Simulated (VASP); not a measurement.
A convergence study with VASP on Si (diamond): one setting is varied, all else stays as given below, so the limit is that of these other settings. ε∞ is the independent-particle value. The 7×7×7 Γ-centred mesh is too coarse for ε∞ of Si and makes it too high, so the runs show convergence with the number of bands only, not a converged ε∞.

```
CELL_PARAMETERS angstrom
      0.00000     2.71550     2.71550
      2.71550     0.00000     2.71550
      2.71550     2.71550     0.00000
ATOMIC_POSITIONS crystal
  Si 0.00000 0.00000 0.00000
  Si 0.25000 0.25000 0.25000
```

The numbers are results of PBEsol GGA, VASP's PBE PAW potentials (set 64) (plane waves; VASP 6.6.1), not measurements. The tightest run used: 550 eV cut-off, 7×7×7 Γ-centred mesh, Gaussian smearing of 0.050 eV, potentials Si.

Question: The settings run are NBANDS = 5; NBANDS = 6; NBANDS = 8; NBANDS = 12; NBANDS = 20; NBANDS = 36; NBANDS = 68; NBANDS = 132. From which on does the mean ε∞ stay within 0.3  of the tightest run?

Answer: From NBANDS = 8 on: it is off by 0.22 there and by no more than 0.3 in any finer run, while NBANDS = 6 is off by 1.62.
```json
[
 {"setting": "NBANDS = 5", "mean ε∞": "12.71", "bands": "5", "difference judged ()": "3.55"},
 {"setting": "NBANDS = 6", "mean ε∞": "14.63", "bands": "6", "difference judged ()": "1.62"},
 {"setting": "NBANDS = 8", "mean ε∞": "16.03", "bands": "8", "difference judged ()": "0.22"},
 {"setting": "NBANDS = 12", "mean ε∞": "16.23", "bands": "12", "difference judged ()": "0.03"},
 {"setting": "NBANDS = 20", "mean ε∞": "16.24", "bands": "20", "difference judged ()": "0.01"},
 {"setting": "NBANDS = 36", "mean ε∞": "16.25", "bands": "36", "difference judged ()": "0.01"},
 {"setting": "NBANDS = 68", "mean ε∞": "16.25", "bands": "68", "difference judged ()": "0.01"},
 {"setting": "NBANDS = 132", "mean ε∞": "16.26", "bands": "132", "difference judged ()": "0.00"}
]
```

Left out are rungs that failed or repeat a setting and relaxations that didn't move; long series are thinned to 24 rows.

The compound is Si in the diamond structure. The cell was not relaxed at this level.
